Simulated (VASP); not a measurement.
Output of a VASP run:

**OSZICAR**
```
       N       E                     dE             d eps       ncg     rms          rms(c)
DAV:   1     0.814076997839E+01    0.81408E+01   -0.47540E+03   568   0.108E+03
DAV:   2    -0.191605205886E+02   -0.27301E+02   -0.26260E+02   920   0.155E+02
DAV:   3    -0.194654788213E+02   -0.30496E+00   -0.30496E+00   672   0.168E+01
DAV:   4    -0.194665544484E+02   -0.10756E-02   -0.10756E-02   944   0.109E+00
DAV:   5    -0.194665549698E+02   -0.52138E-06   -0.52138E-06   672   0.156E-02    0.557E+00
DAV:   6    -0.184012652533E+02    0.10653E+01   -0.38906E+00   568   0.114E+01    0.235E+00
DAV:   7    -0.183297810284E+02    0.71484E-01   -0.21132E-01   808   0.354E+00    0.131E+00
DAV:   8    -0.183163779941E+02    0.13403E-01   -0.11010E-02   568   0.138E+00    0.138E-01
DAV:   9    -0.183163929319E+02   -0.14938E-04   -0.78939E-05   912   0.939E-02    0.103E-01
DAV:  10    -0.183164098324E+02   -0.16900E-04   -0.69254E-05   632   0.608E-02    0.947E-03
DAV:  11    -0.183164069509E+02    0.28814E-05   -0.14032E-05   672   0.227E-02    0.224E-03
DAV:  12    -0.183164069026E+02    0.48312E-07   -0.54226E-07   312   0.685E-03
   1 F= -.16012455E+02 E0= -.16012455E+02  d E =-.160125E+02
```

File OUTCAR:
```
------------------------ aborting loop because EDIFF is reached ----------------------------------------
  FORCE on cell =-STRESS in cart. coord.  units (eV):
  Direction    XX          YY          ZZ          XY          YZ          ZX
  --------------------------------------------------------------------------------------
  Total        2.3073828      2.3073828      2.3073828     -0.0000000     -0.0000000      0.0000000
  in kB      200.2978695    200.2978695    200.2978695     -0.0000000     -0.0000000      0.0000000
  external PRESSURE =       0.2978695 kB  Pullay stress =     200.0000000 kB
  volume of cell :       18.46
      direct lattice vectors                 reciprocal lattice vectors
     0.000000000  2.097528976  2.097528976    -0.238375730  0.238375730  0.238375730
     2.097528976  0.000000000  2.097528976     0.238375730 -0.238375730  0.238375730
     2.097528976  2.097528976  0.000000000     0.238375730  0.238375730 -0.238375730
  FREE ENERGIE OF THE ION-ELECTRON SYSTEM (eV)
  ---------------------------------------------------
  free  energy   TOTEN  =       -18.3164069026 eV

  energy  without entropy=      -18.3164069026  energy(sigma->0) =      -18.31640690
  enthalpy is  TOTEN    =       -16.0124554911 eV   P V=        2.3039514115

 reached required accuracy - stopping structural energy minimisation
```
(Selected blocks of OUTCAR.)

**POSCAR**
```
Be2C
1
    0.0000000000     2.0975289758     2.0975289758
    2.0975289758     0.0000000000     2.0975289758
    2.0975289758     2.0975289758     0.0000000000
Be C
2 1
Direct
  0.2500000000   0.2500000000   0.2500000000
  0.7500000000   0.7500000000   0.7500000000
  0.0000000000   0.0000000000   0.0000000000
```

### Question
Reconstruct the remaining input files.

### Answer
Several could match; the one computed here: the input of the run itself, PBEsol GGA, plane waves, VASP's PBE PAW potentials (set 64).

KPOINTS:
```
Automatic
0
G
 9 9 9
```

### INCAR
```
# general
SYSTEM  = Be2C
PREC    = Accurate
ENCUT   = 620   # plane-wave cut-off (eV)
LREAL   = F
LASPH   = T

# electronic loop
EDIFF   = 1E-6   # SCF stop (eV)
NELM    = 100   # most electronic steps
ALGO    = Normal   # blocked Davidson

# smearing
ISMEAR  = 0
SIGMA   = 0.05   # width (eV)

# functional
GGA     = PS   # PBEsol

# ions
IBRION  = 2   # conjugate gradients
NSW     = 40
ISIF    = 3   # ions, shape and volume
EDIFFG  = -0.02   # ionic stop
PSTRESS = 200   # kbar

# output
LWAVE   = F
LCHARG  = F
```

POTCAR, in this order: Be C (PBE.64 set). Program: vasp_std.

The compound is Be2C in the antifluorite structure. It was relaxed first under an external pressure of 20 GPa.
